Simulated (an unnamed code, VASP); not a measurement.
# Cross-check of Zr2CO2 (Zr2CO2 MXene, 1 layer) between VASP and the unnamed code

One calculation is typed for both programs; each brings its own data sets. How far apart do they land? Of the first pair: The structure shown is the start of the unnamed-code relaxation below; VASP solves that cell, so the two are compared at the walk's first step.

Method: plane waves, with VASP 6.6.1 beside it; PBE, in the unnamed code.

### 1. The structure

The cell holds 5 atoms: 2 O, 2 Zr and 1 C. Its edges and angles: a = 3.289 Å, b = 3.289 Å, c = 21.953 Å, α = 90.0°, β = 90.0°, γ = 120.0°. Vacuum lies along c.

### 2. The unnamed code: relaxation, PBE

The unnamed code runs on its default PAW (the set named soft_2) files.

The two programs are compared at the cell with which this relaxation starts, whose forces are those of its first step.

input.yaml reads:

```yaml
crystal:
  lattice:
    - [3.289, 0.0, 0.0]
    - [-1.6445, 2.848357553, 0.0]
    - [0.0, 0.0, 21.9529467956]
  atoms:
    - { symbol: O, position: [0.3333333333, 0.6666666667, 0.3871917551] }
    - { symbol: Zr, position: [0.6666666667, 0.3333333333, 0.4408848486] }
    - { symbol: C, position: [0.0, 0.0, 0.5] }
    - { symbol: Zr, position: [0.3333333333, 0.6666666667, 0.5591151514] }
    - { symbol: O, position: [0.6666666667, 0.3333333333, 0.6128082449] }
kpoints:
  mp_grid: { grid: [12, 12, 1] }
hamiltonian:
  xc: pbe
scf:
  occupations: { method: fermi_dirac, width: 0.05 }
  convergence: { dr2_threshold: 1.0e-08 }
efield:
  axis: 3
  dipole_correction: true
  ramp_position: 0.97
  ramp_width: 0.04
relax:
  f_tol: 0.01
  cell: { fix: [c, alpha, beta] }
output:
  write_potential: true
  write_density: true
  volumetric_format: npy
```

The run is started by

```bash
dft run input.yaml --threads 4 --pin off --max-ram 8192MiB --backend cpu --events-out ev --progress --plain --runs-dir out
```

Numbers of over 12 decimals in the logs are rounded to 6 here.

The program printed:

```text
Warning: relax.cell: scf.convergence.dr2_threshold = 1e-8 eV is looser than the 5e-10 eV advised for a relaxation that steers and ends on the stress (1e-10 eV for each atom of the cell: 5). What an SCF threshold leaves in a stress goes as its square root, and in the free energy as the threshold itself, and one threshold admits the most on a small cell: [figures from the program's tests cut] Set scf.convergence.dr2_threshold to 5e-10 eV or tighter. The threshold is an SCF's pass mark: one that does not reach it within its budget of iterations ends unconverged, or closes short of it on a stop that the run arms, and scf.convergence.dr2_threshold's page says what that costs each kind of run
Engine: dft, aarch64-unknown-linux-gnu
Pseudopotentials: kind: paw
Pseudopotential: O, paw, valence charge 6, recommended cutoff 420 eV (normal), O.paw
Pseudopotential: Zr, paw, valence charge 12, recommended cutoff 420 eV (normal), Zr.paw
Pseudopotential: C, paw, valence charge 4, recommended cutoff 420 eV (normal), C.paw
Functional definition: PBE
  parameter kappa = 0.804
  parameter beta = 0.066725
  exchange = pbe_x(kappa = kappa, mu = beta*pi^2/3)
  correlation = pbe_c(beta = beta)
Crystal: 5 atoms, lattice volume = 205.661 Å³
Basis set: ecut = 420 eV, 4069 PW (Γ), exchange–correlation on 48×48×300 points (8 copies of the dense FFT grid, shifted against one another)
Bands: 25, of which v1, the nominal top of the filled ones, is band 20 counted from 1 (19 counted from 0)
Symmetry: 6 space group operations
k-points: 19 of 144 (time reversal used)
Non-local potential: O, projectors of the file, l = 0: 2, l = 1: 2, l = 2: 1
Non-local potential: Zr, projectors of the file, l = 0: 3, l = 1: 2, l = 2: 2, l = 3: 2
Non-local potential: C, projectors of the file, l = 0: 2, l = 1: 2, l = 2: 1
PAW form: soft (Blöchl's): semilocal exchange-correlation on the pseudo side does not see the compensation charge
PAW one-centre angular grid: O, 110 points (default); XC on 64 Gauss nodes
PAW one-centre angular grid: Zr, 590 points (default); XC on 64 Gauss nodes
PAW one-centre angular grid: C, 110 points (default); XC on 64 Gauss nodes
Initial density: superposition of atomic densities (neutral atoms: chi_scale 0, normalization atom), corrected by the library's trained network
Initial wavefunctions: pseudopotential atomic-orbital guess
Functional: x = pbe(κ = 0.804, μ = 0.219515), c = pbe(β = 0.066725)
SCF iter   1: F=—  HF=-9758.673673 eV  |F-HF|=—  |Δ(HF+E_count)|=         —  Δρ=2.88e-3  dr2=2.24e-2  ethr=1.77e-3  p=0.000 e·Å  D=3.02e-5 V/Å  ΔV_dip=-0.00 eV  dr2_dipole=8.65e-9  V_vac-E_F(+/−)=7.08/7.09 eV  ⟨swp⟩=8.0  Hψ=2483  notcnv=0
efield: sawtooth ramp at fractional position 0.9700 (set: `efield.ramp_position`, or a place that a band, a saddle search or an elastic batch's reference lends), width 0.0400; the density the first Hamiltonian is built on has a dipole p = 0.000 e·Å; the dipole correction subtracts the counter field D = 3.02e-5 V/Å, which shifts the + side's vacuum level by -0.00 eV against the − side's; the planar-averaged density in the ramp window peaks in size at 5.2e-6 e/Å³
preconditioner: auto → none  [insulator: Δε(μ)=0.759 eV  Ē_g=8.987 eV  σ=0.050 eV  W_gap=1.00  n_scr=14 (ndim 8)  ℏωp=12.7 eV  f_vac=0.656  D(μ)=0.00/eV (n_scr^D=0)  ε∞_Penn≈3.0]
SCF iter   2: F=—  HF=-9758.672462 eV  |F-HF|=—  |Δ(HF+E_count)|=   1.21e-3  Δρ=2.94e-3  dr2=2.72e-2  ethr=5.60e-5  p=0.000 e·Å  D=9.18e-5 V/Å  ΔV_dip=-0.00 eV  dr2_dipole=6.39e-7  V_vac-E_F(+/−)=7.28/7.28 eV  ⟨swp⟩=2.7  Hψ=1081  notcnv=0  defer=10
SCF iter   3: F=—  HF=-9758.670692 eV  |F-HF|=—  |Δ(HF+E_count)|=   1.77e-3  Δρ=2.07e-3  dr2=1.57e-2  ethr=5.60e-5  p=-0.000 e·Å  D=-1.96e-4 V/Å  ΔV_dip=0.00 eV  dr2_dipole=4.15e-6  V_vac-E_F(+/−)=7.22/7.22 eV  ⟨swp⟩=2.0  Hψ=776  notcnv=0  defer=10
SCF iter   4: F=—  HF=-9758.669023 eV  |F-HF|=—  |Δ(HF+E_count)|=   1.67e-3  Δρ=6.63e-4  dr2=9.35e-4  ethr=3.93e-5  p=0.000 e·Å  D=2.86e-4 V/Å  ΔV_dip=-0.01 eV  dr2_dipole=8.42e-6  V_vac-E_F(+/−)=7.28/7.29 eV  ⟨swp⟩=2.0  Hψ=583  notcnv=0  defer=10
SCF iter   5: F=—  HF=-9758.669294 eV  |F-HF|=—  |Δ(HF+E_count)|=   2.71e-4  Δρ=3.33e-4  dr2=7.77e-4  ethr=2.34e-6  p=-0.002 e·Å  D=-1.36e-3 V/Å  ΔV_dip=0.03 eV  dr2_dipole=1.90e-4  V_vac-E_F(+/−)=7.32/7.29 eV  ⟨swp⟩=2.4  Hψ=732  notcnv=0  defer=10
SCF iter   6: F=—  HF=-9758.669428 eV  |F-HF|=—  |Δ(HF+E_count)|=   1.34e-4  Δρ=2.40e-4  dr2=4.90e-4  ethr=1.94e-6  p=0.001 e·Å  D=1.10e-3 V/Å  ΔV_dip=-0.02 eV  dr2_dipole=1.25e-4  V_vac-E_F(+/−)=7.30/7.32 eV  ⟨swp⟩=2.0  Hψ=593  notcnv=0  defer=10
[...]
Initial wavefunctions: pseudopotential atomic-orbital guess (no wavefunctions were taken with the density)
iter 1 solved again at ethr=1.61e-7 eV; its pass at ethr=3.10e-3 eV (dr2=6.43e-5 eV) is discarded
SCF iter   1: F=—  HF=-9759.646911 eV  |F-HF|=—  |Δ(HF+E_count)|=         —  Δρ=6.55e-5  dr2=7.35e-7  ethr=1.61e-7  p=-0.000 e·Å  D=-8.10e-7 V/Å  ΔV_dip=0.00 eV  dr2_dipole=3.06e-11  V_vac-E_F(+/−)=4.88/4.88 eV  ⟨swp⟩=4.3  Hψ=3962  notcnv=0
efield: sawtooth ramp at fractional position 0.9700 (set: `efield.ramp_position`, or a place that a band, a saddle search or an elastic batch's reference lends), width 0.0400; the density the first Hamiltonian is built on has a dipole p = -0.000 e·Å; the dipole correction subtracts the counter field D = -8.10e-7 V/Å, which shifts the + side's vacuum level by +0.00 eV against the − side's; the planar-averaged density in the ramp window peaks in size at 3.3e-7 e/Å³
preconditioner: auto → none  [insulator: Δε(μ)=0.965 eV  Ē_g=9.494 eV  σ=0.050 eV  W_gap=1.00  n_scr=14 (ndim 8)  ℏωp=12.6 eV  f_vac=0.664  D(μ)=0.00/eV (n_scr^D=0)  ε∞_Penn≈2.8]
SCF iter   2: F=—  HF=-9759.647099 eV  |F-HF|=—  |Δ(HF+E_count)|=   1.88e-4  Δρ=3.28e-5  dr2=4.22e-7  ethr=1.84e-9  p=0.000 e·Å  D=2.84e-6 V/Å  ΔV_dip=-0.00 eV  dr2_dipole=5.08e-10  V_vac-E_F(+/−)=4.88/4.88 eV  ⟨swp⟩=2.9  Hψ=846  notcnv=0
SCF iter   3: F=—  HF=-9759.647211 eV  |F-HF|=—  |Δ(HF+E_count)|=   1.12e-4  Δρ=1.99e-5  dr2=3.94e-7  ethr=1.06e-9  p=-0.000 e·Å  D=-1.20e-5 V/Å  ΔV_dip=0.00 eV  dr2_dipole=9.16e-9  V_vac-E_F(+/−)=4.88/4.88 eV  ⟨swp⟩=2.6  Hψ=744  notcnv=0
SCF iter   4: F=—  HF=-9759.647266 eV  |F-HF|=—  |Δ(HF+E_count)|=   5.53e-5  Δρ=6.43e-6  dr2=3.01e-7  ethr=9.84e-10  p=0.000 e·Å  D=2.96e-5 V/Å  ΔV_dip=-0.00 eV  dr2_dipole=5.80e-8  V_vac-E_F(+/−)=4.88/4.88 eV  ⟨swp⟩=2.2  Hψ=709  notcnv=0
SCF iter   5: F=—  HF=-9759.647271 eV  |F-HF|=—  |Δ(HF+E_count)|=   4.69e-6  Δρ=2.84e-6  dr2=2.33e-8  ethr=7.53e-10  p=-0.000 e·Å  D=-7.56e-6 V/Å  ΔV_dip=0.00 eV  dr2_dipole=3.73e-9  V_vac-E_F(+/−)=4.88/4.88 eV  ⟨swp⟩=2.0  Hψ=551  notcnv=0
SCF iter   6: F=-9759.647274 eV  HF=-9759.647272 eV  |F-HF|=1.64e-6  |Δ(HF+E_count)|=   1.78e-6  Δρ=1.54e-6  dr2=1.19e-9  ethr=2.50e-11  p=-0.000 e·Å  D=-2.80e-7 V/Å  ΔV_dip=0.00 eV  dr2_dipole=2.69e-12  V_vac-E_F(+/−)=4.88/4.88 eV  ⟨swp⟩=12.0  Hψ=3561  notcnv=0
SCF 7 converged in 6 iterations: F = -9759.647274 eV  dr2 = 1.19e-9
relax step   7: F+E_penalty+E_count = -9759.64727409 eV  Δ(F+E_penalty+E_count) = -2.097e-3 eV  max|allowed force component| = 2.735e-3 eV/Å  Δτ_max = 0.0000 Å  P = +0.023 GPa  Ω = 207.852 Å³  fix = [c, alpha, beta]  reactions: c +0.007 GPa  stress off target by 3.14e-2 GPa on what of the cell is left free  SCF on the basis re-selected at this cell (its energy is not comparable with the rows above)  (6 SCF iters)
basis re-selected at this cell: Δ(F+E_penalty+E_count) = -2.097e-3 eV, ΔP = +0.020 GPa vs the last step (what re-selecting the basis moved, of the pressure what is left beyond the Pulay correction that the steps carried, after the strain that the cell walked since its last selection, with what the two solves' SCF thresholds leave and, on support functions, any second-order correction that the steps lacked; it is no m [...]
WARN: The input density's exchange-correlation potential varies sharply where the density is thin. Do not read a vacuum level from v_tot or v_xc, or from such a field of the output density. On a cell that repeats whose density bears no net charge and no dipole along the vacuum's axis use v_es (v_loc + v_h of the components); under efield.dipole_correction with no amplitude use v_es + v_field, which holds any external [...]
SCF converged after 6 iterations
Free energy (F): -9759.647274 eV
Harris-Foulkes:  -9759.647272 eV  (|F-HF|=1.64e-6)
Internal energy: -9759.647271 eV  (E = F + TS)
E sigma→0 (E₀):  -9759.647272 eV
Entropy (-TS):   -0.000003 eV (-0.001 meV/atom)
Fermi energy:    0.644902 eV
Dipole field:    D = 0.000002 V/Å  (p = 0.000002 e·Å, saw-weighted, corrected)
Work function:   Φ+ = 4.8784 eV   Φ− = 4.8785 eV
Levels:          The Fermi level and band energies are counted from a zero that moves with the ramp; work functions are not
--- Per-component energies (eV) ---
  E_band       = -662.247612
  E_kinetic    = 1107.422996
  E_local      = -31484.959567  (includes V_loc(G=0)·N_el)
  E_nonlocal   = 275.482622
  E_hartree    = 15154.248551
  E_xc         = -522.154313
  E_vxc        = -633.784189  (∫ρ·V_xc dr)
  E_paw        = -6320.446412  (= ΣΔE_a)
  E_vpaw       = -234.915251  (= ΣTr[D̂ρ^β])
  E_aug_tail   = 0.004948  (compensation charges beyond the density's cutoff)
  E_efield     = 0.000000  (sawtooth field / dipole correction)
  E_vefield    = -0.000017  (∫n·V_field dr)
  E_ewald      = 12030.753904
  E_smearing   = -0.000003  (= −TS)
  E_closure    = -0.000000  (closes the sum)
  Σ components = -9759.647274   (vs F -9759.647274, Δ=0.00e0)
--- Forces (eV/Å), atoms counted from 1 ---
  atom   1  O     -0.00000000     0.00000000    -0.00273494
  atom   2  Zr    -0.00000000     0.00000000     0.00085367
  atom   3  C      0.00000000     0.00000000     0.00000902
  atom   4  Zr     0.00000000    -0.00000000    -0.00082731
  atom   5  O      0.00000000    -0.00000000     0.00269774
  max |Σ_I F_I| component: 1.82e-6 eV/Å
--- Stress (GPa, compression-positive) ---
        0.031442       0.000000       0.000000
        0.000000       0.031442       0.000000
        0.000000       0.000000       0.006680
  P = ⅓ Tr σ = 0.0232 GPa (0.232 kbar)
--- Band table (eV; the first three rows and the last of 19) ---
  k-point 0: bands = [... 16 lower, -3.9496, -0.9916, 0.1879, 0.1879, 2.0218, 2.0218, 2.4525, 3.4245, ... 1 higher]
  k-point 1: bands = [... 16 lower, -3.8428, -0.8683, -0.3501, -0.0692, 2.0200, 2.3422, 2.5477, 3.4609, ... 1 higher]
  k-point 2: bands = [... 16 lower, -3.6163, -1.3346, -0.7078, -0.4996, 1.7107, 2.8689, 2.9800, 3.7031, ... 1 higher]
  k-point 18: bands = [... 16 lower, -3.4525, -2.0788, -2.0432, -2.0432, 2.3161, 3.2281, 3.2281, 4.0372, ... 1 higher]
--- Relaxed structure (6 steps of the walk, 6 accepted, 1 SCFs on fresh bases) ---
  F+E_penalty+E_count = -9759.64727409 eV   max|allowed force component| = 2.735e-3 eV/Å   (the final SCF, on the basis selected at the relaxed cell)
  cell:  # Å, volume = 207.8518 Å³
    - [3.306475, 0, 0]
    - [-1.653237, 2.863491, 0]
    - [0, 0, 21.9529467956]
  atoms:
    - { symbol: O, position: [0.333333, 0.666667, 0.394448] }
    - { symbol: Zr, position: [0.666667, 0.333333, 0.436312] }
    - { symbol: C, position: [0, 0, 0.500000] }
    - { symbol: Zr, position: [0.333333, 0.666667, 0.563688] }
    - { symbol: O, position: [0.666667, 0.333333, 0.605552] }
```

Run time: 17 s. Hardware: 4 threads of Arm Neoverse V2, shared host; peak memory 0.52 GiB.

In the SCF lines HF is the Harris–Foulkes energy and dr2 the Hartree energy of the density residual, in eV; the loop may stop once dr2 is under the threshold and the program's other checks hold. Hψ counts applications of the Hamiltonian.

(Continued in part 2 of 2.)

[Lines on the potential files, build, host, timing and source positions are cut from VASP's logs without a mark.]

[Logs are printed without paths, hosts, clocks, repeated set-up lines and the standing remarks that a program may print on its own settings, such as how far it seeks lower states.]

[Hosts, paths, dates, database ids (printed as entryN), source tags and the programs' standing remarks are cut or masked in the printed files.]

[VASP runs that did not converge can be left out without a line of their own.]
